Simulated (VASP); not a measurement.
## YN (relaxed from the rock salt structure, space group Fm-3m): computed properties

The numbers are results of PBEsol GGA, VASP's PBE PAW potentials (set 64) (plane waves; VASP), not measurements.

* **space group**: Fm-3m (225)
* **cell**: a = b = c = 4.855 Å, α = β = γ = 90.00°
* **volume per atom**: 14.31 Å³/atom
* **band gap (over mesh and band path)**: 0.07 eV
* **smallest direct gap (over mesh and band path)**: 0.44 eV
* **band-edge character**: indirect, Γ to X
* **density**: 5.97 g/cm³

```xyz
2
Lattice="0.0000 2.4276 2.4276 2.4276 0.0000 2.4276 2.4276 2.4276 0.0000" Properties=species:S:1:pos:R:3 pbc="T T T"
Y      0.0000     0.0000     0.0000
N      2.4276     2.4276     2.4276
```

The structure was generated: YN was put into the rock salt type (Fm-3m), which need not be its known phase. It was relaxed first, which changed the volume by -36 %. Symmetry was kept, so distortions that lower it aren't found.
